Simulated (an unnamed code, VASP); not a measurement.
# Cross-check of HfTe2 between VASP and the unnamed code, part 2 of 2

Wanted: the spread between two codes on one cell, functional and k mesh. The cell is taken from a series of runs on this material, whose earlier steps may have relaxed, scaled, displaced or heated it; both programs get it as it stands.

VASP 6.6.1 and the unnamed code.

So far: The structure; VASP: zone-centre phonons, PBEsol.

**3. The unnamed code: zone-centre phonons, PBEsol**

Level of this step: the unnamed code beside VASP: Kohn-Sham DFT, plane waves, PBEsol (unnamed code).

The unnamed code runs on its PAW soft_1 files.

The same cell, functional, mesh and smearing now go to the unnamed code, which takes its cutoff from its data sets.

File input.yaml:

```yaml
crystal:
  lattice:
    - [4.074298592, 0.0, 0.0]
    - [-2.037149296, 3.3604248414, 0.0]
    - [0.0, 0.0, 30.424]
  atoms:
    - { symbol: Hf, position: [0.0, 0.0, 0.328687878] }
    - { symbol: Te, position: [0.338015225, 0.67603045, 0.385729699] }
    - { symbol: Te, position: [0.661984775, 0.32396955, 0.271646057] }
  periodic: [true, true, false]
kpoints:
  mp_grid: { grid: [12, 12, 1] }
hamiltonian:
  xc: pbesol
  pseudopotentials: { kind: paw, paw: { folder: soft_1 }, xc_functional: pbe }
scf:
  occupations: { method: methfessel_paxton, width: 0.2 }
output:
  eigenvalues: true
phonons:
  method: dfpt
```

The run is started by

```
$ dft run input.yaml --threads 4 --pin off --max-ram 16384MiB --backend cpu --events-out ev --progress --plain --runs-dir out
```

Numbers of over 12 decimals in the logs are rounded to 6 here.

Log:

```text
Warning: crystal.symmetry: narrowed to the stabiliser of the run's FFT grids — unitary ops 4 → 2. A phonons.method: dfpt run fills in the rows of the dynamical matrix that it does not solve by its symmetry operations, which is exact only for operations that map its FFT grids onto themselves: filled in by any other, the frequencies could depend on the order in which like atoms are typed, or, by more than the grids' own error, on where the crystal sits among the grids' points. Excluded: 2 operations. The run can therefore solve more perturbations, solve them on more k-points, or both, and cost more. [rest of the remark cut]
Engine: dft, aarch64-unknown-linux-gnu
Pseudopotentials: kind: paw
Pseudopotential: Hf, paw, valence charge 26, recommended cutoff 420 eV (normal), soft_1/Hf.paw
Pseudopotential: Te, paw, valence charge 16, recommended cutoff 420 eV (normal), soft_1/Te.paw
Functional definition: PBEsol
  exchange = pbesol_x
  correlation = pbesol_c
Crystal: 3 atoms, lattice volume = 416.546 Å³
Basis set: ecut = 420 eV, 8205 PW (Γ), exchange–correlation on 60×60×432 points (8 copies of the dense FFT grid, shifted against one another)
Bands: 35, of which v1, the nominal top of the filled ones, is band 29 counted from 1 (28 counted from 0)
Symmetry: 4 space group operations
k-points: 43 of 144 (irreducible under 2 space group operations, time reversal used)
Non-local potential: Hf, projectors of the file, l = 0: 3, l = 1: 2, l = 2: 2, l = 3: 3
Non-local potential: Te, projectors of the file, l = 0: 2, l = 1: 2, l = 2: 2, l = 3: 1
PAW form: soft (Blöchl's): semilocal exchange-correlation on the pseudo side does not see the compensation charge
PAW frozen core: Hf, regenerated for the run's functional, and the local potential with it (the file was generated under x = pbe(κ = 0.804, μ = 0.219515), c = pbe(β = 0.066725))
PAW frozen core: Te, regenerated for the run's functional, and the local potential with it (the file was generated under x = pbe(κ = 0.804, μ = 0.219515), c = pbe(β = 0.066725))
PAW one-centre angular grid: Hf, 590 points (default); XC on 64 Gauss nodes
PAW one-centre angular grid: Te, 590 points (default); XC on 64 Gauss nodes
Initial density: superposition of atomic densities (neutral atoms: chi_scale 0, normalization atom)
Initial wavefunctions: pseudopotential atomic-orbital guess
Functional: x = pbesol(κ = 0.804, μ = 0.123457), c = pbesol(β = 0.046)
iter 1 solved again at ethr=1.96e-3 eV; its pass at ethr=3.10e-3 eV (dr2=1.14e0 eV) is discarded
SCF iter   1: F=—  HF=-29404.583892 eV  |F-HF|=—  |Δ(HF+E_count)|=         —  Δρ=1.37e-2  dr2=1.14e0  ethr=1.96e-3  ⟨swp⟩=1.5  Hψ=10994  notcnv=0
preconditioner: auto → LDOS  [insulator: Δε(μ)=0.185 eV  Ē_g=11.114 eV  σ=0.200 eV  W_gap=0.68  n_scr=56 (ndim 8)  ℏωp=10.0 eV  f_vac=0.752  D(μ)=0.41/eV (n_scr^D=4)  ε∞_Penn≈1.8  β→1.0]
SCF iter   2: F=—  HF=-29404.599892 eV  |F-HF|=—  |Δ(HF+E_count)|=   1.60e-2  S|Δr|=    0.00e0  Δρ=1.08e-2  dr2=8.54e-1  ethr=1.96e-3  ⟨swp⟩=4.4  Hψ=4112  notcnv=0  defer=18
SCF iter   3: F=—  HF=-29404.298103 eV  |F-HF|=—  |Δ(HF+E_count)|=   3.02e-1  S|Δr|=    0.00e0  Δρ=2.79e-3  dr2=4.54e-2  ethr=1.47e-3  ⟨swp⟩=3.4  Hψ=3644  notcnv=0  defer=27
SCF iter   4: F=—  HF=-29404.275561 eV  |F-HF|=—  |Δ(HF+E_count)|=   2.25e-2  S|Δr|=    0.00e0  Δρ=9.43e-4  dr2=6.13e-3  ethr=7.83e-5  ⟨swp⟩=3.0  Hψ=3402  notcnv=0  defer=26
SCF iter   5: F=—  HF=-29404.273809 eV  |F-HF|=—  |Δ(HF+E_count)|=   1.75e-3  S|Δr|=    0.00e0  Δρ=2.40e-4  dr2=2.48e-4  ethr=1.06e-5  ⟨swp⟩=3.6  Hψ=3450  notcnv=0  defer=26
SCF iter   6: F=—  HF=-29404.273913 eV  |F-HF|=—  |Δ(HF+E_count)|=   1.04e-4  S|Δr|=    0.00e0  Δρ=6.84e-5  dr2=1.12e-5  ethr=4.28e-7  ⟨swp⟩=2.8  Hψ=2634  notcnv=0  defer=26
SCF iter   7: F=—  HF=-29404.273927 eV  |F-HF|=—  |Δ(HF+E_count)|=   1.38e-5  S|Δr|=    0.00e0  Δρ=2.39e-5  dr2=1.05e-6  ethr=1.94e-8  ⟨swp⟩=3.3  Hψ=3420  notcnv=0  defer=26
SCF iter   8: F=—  HF=-29404.274018 eV  |F-HF|=—  |Δ(HF+E_count)|=   9.06e-5  S|Δr|=    0.00e0  Δρ=6.00e-6  dr2=1.59e-7  ethr=1.80e-9  ⟨swp⟩=2.9  Hψ=3011  notcnv=0  defer=26
SCF iter   9: F=—  HF=-29404.274018 eV  |F-HF|=—  |Δ(HF+E_count)|=   3.58e-7  S|Δr|=    0.00e0  Δρ=1.56e-6  dr2=9.68e-9  ethr=2.73e-10  ⟨swp⟩=2.9  Hψ=2893  notcnv=0  defer=26
SCF iter  10: F=—  HF=-29404.274018 eV  |F-HF|=—  |Δ(HF+E_count)|=   3.03e-8  S|Δr|=    0.00e0  Δρ=2.65e-7  dr2=2.30e-10  ethr=1.67e-11  ⟨swp⟩=3.0  Hψ=3038  notcnv=0  defer=26
SCF iter  11: F=—  HF=-29404.274018 eV  |F-HF|=—  |Δ(HF+E_count)|=   2.24e-9  S|Δr|=    0.00e0  Δρ=6.99e-8  dr2=2.15e-11  ethr=1.00e-12  ⟨swp⟩=3.7  Hψ=3374  notcnv=0  defer=26
SCF iter  12: F=-29404.274018 eV  HF=-29404.274018 eV  |F-HF|=4.37e-10  |Δ(HF+E_count)|=  7.35e-10  S|Δr|=    0.00e0  Δρ=2.03e-8  dr2=1.84e-12  ethr=1.00e-12  ⟨swp⟩=20.5  Hψ=11461  notcnv=0
SCF 1 converged in 12 iterations: F = -29404.274018 eV  dr2 = 1.84e-12
  greatest PAW one-centre occupation: 0.998 electrons in one spin orbital (limit 2), on the Hf atom at site 0 (counted from 0), in its partial waves of l = 3
DFPT response loops at Γ: preconditioner auto → none (partly filled bands, converged f_vac=0.760); β = 0.50; Broyden in place of MSR1
SCF converged after 12 iterations
Stability not checked: this state was not tested for a lower state beside it, because cold or Methfessel-Paxton smearing, or corrected tetrahedra, fill the levels in a way that the test cannot read (fill_not_monotonic; see scf.lower_state_search)
Free energy (F): -29404.274018 eV
Harris-Foulkes:  -29404.274018 eV  (|F-HF|=4.37e-10)
Internal energy: -29404.271249 eV  (E = F + TS)
E sigma→0 (E₀):  -29404.273326 eV
Entropy (-TS):   -0.002769 eV (-0.923 meV/atom)
Fermi energy:    -4.815746 eV
Step filling:    the computed levels leave a gap of 0.0114 eV = 0.1 smearing widths at the electron count; against every level under it full and every level over it empty, smearing changes F+E_penalty+E_count by -3.086 meV and its σ→0 estimate by -2.393 meV
--- Per-component energies (eV) ---
  E_band       = -1574.685592
  E_kinetic    = 750.562727
  E_local      = -144387.857238  (includes V_loc(G=0)·N_el)
  E_nonlocal   = 204.849639
  E_hartree    = 71585.813419
  E_xc         = -505.621614
  E_vxc        = -455.862966  (∫ρ·V_xc dr)
  E_paw        = -16765.749505  (= ΣΔE_a)
  E_vpaw       = -858.004889  (= ΣTr[D̂ρ^β])
  E_aug_tail   = 0.000269  (compensation charges beyond the density's cutoff)
  E_ewald      = 59711.730376
  E_core_change = 2.000679  (= ΣΔE_core)
  E_smearing   = -0.002769  (= −TS)
  E_closure    = -0.000000  (closes the sum)
  Σ components = -29404.274018   (vs F -29404.274018, Δ=0.00e0)
--- Band table (eV; the first three rows and the last of 43) ---
  k-point 0: bands = [... 25 lower, -6.8361, -6.1639, -4.6700, -4.3648, -4.1220, -3.8246, -3.7914, -0.9489 (-0.9492°), ... 2 higher]
  k-point 1: bands = [... 25 lower, -7.1098, -5.9147, -5.1481, -5.0873, -3.8721, -3.7106, -3.4361, -1.0918 (-1.0918°), ... 2 higher]
  k-point 2: bands = [... 25 lower, -7.0692, -6.3364, -5.7043, -5.6098, -4.0762, -3.2225, -3.0931, -1.5289 (-1.5289°), ... 2 higher]
  k-point 42: bands = [... 25 lower, -7.7637, -7.4206, -7.1769, -6.5201, -3.3949, -3.0378, -2.7473, -1.5311, ... 2 higher]
  ° read free of the cell's end (the report's vacuum.weakly_bound_levels)
--- Phonons (Γ-DFPT): 9 representative perturbations + reference, on 43 of 144 k-points (Σ response iterations 36) ---
  ASR residual: 2.733e-4 → 0.000e0 eV/Å²; symmetrization residual: 7.212e-6 eV/Å²
  The last average, over the group as it would stand without the narrowing to the FFT grids, took up to 8.125e-5 eV/Å² of the zone centre's force constants
  ASR residual per site (eV/Å²): 2.73e-4 1.95e-4 8.83e-5
  Γ frequencies (cm⁻¹): 0.00 0.00 0.00 91.04 96.68 100.96 101.83 137.32 175.27
  non-analytic LO–TO correction: not included (Born effective charges unavailable; polar crystals: no LO–TO splitting at Γ)
```

Wall time 3.3 min (4 threads of Arm Neoverse V1, shared host); peak memory 2.3 GiB.

The column dr2 measures how far the density is from self-consistency, as an energy; F and HF (Harris–Foulkes) agree once it is small.

**4. Differences**

Known differences besides the potentials themselves: the unnamed code cuts the interaction across the vacuum, VASP repeats the sheet without a dipole correction; the data sets hold 58 valence electrons in the unnamed code (on its PAW soft_1 files) and 22 in VASP; the cutoff is 420 eV in the unnamed code and 500 eV in VASP; the unnamed code makes its cores anew for this functional, VASP keeps those of its PBE data sets. Total energies have different zeros and are not compared.

Both answers:

```csv
quantity,unnamed code,VASP,difference
optical mode 1 (cm⁻¹),91.0,90.5,+0.57 %
optical mode 2 (cm⁻¹),96.7,96.0,+0.67 %
optical mode 3 (cm⁻¹),101.0,100.9,+0.08 %
optical mode 4 (cm⁻¹),101.8,101.7,+0.15 %
optical mode 5 (cm⁻¹),137.3,137.4,-0.06 %
optical mode 6 (cm⁻¹),175.3,174.9,+0.23 %
```

Modes are paired by rising frequency, not by their patterns, so a pair may set unlike modes beside each other; they are those without the splitting of longitudinal modes. Where the cell holds vacuum, a pressure given here is an average over it and none of the material.

**5. Outcome**

```json
{
 "r.m.s. difference of the optical zone-centre modes, each program's sorted by frequency (zone-centre phonons, PBEsol)": "0.38 cm⁻¹",
 "difference in optical mode 2 (zone-centre phonons, PBEsol)": "+0.7 %"
}
```

What this shows: The r.m.s. difference of the optical zone-centre modes, each program's sorted by frequency is 0.38 cm⁻¹ (zone-centre phonons, PBEsol). The data sets hold unlike numbers of valence electrons (58 in the unnamed code and 22 in VASP), so part of the differences may come from the potentials. Among the rows given in per cent, the largest difference of the zone-centre phonons, PBEsol pair is in optical mode 2, +0.7 %. Such differences can come from data sets, numerical settings and the points named under the comparisons, not from the functional's error against experiment.

[Lines on the potential files, build, host, timing and source positions are cut from VASP's logs without a mark.]

[Logs are printed without paths, hosts, clocks, repeated set-up lines and the standing remarks that a program may print on its own settings, such as how far it seeks lower states.]

[Hosts, paths, dates, database ids (printed as entryN), source tags and the programs' standing remarks are cut or masked in the printed files.]

[VASP runs that did not converge can be left out without a line of their own.]
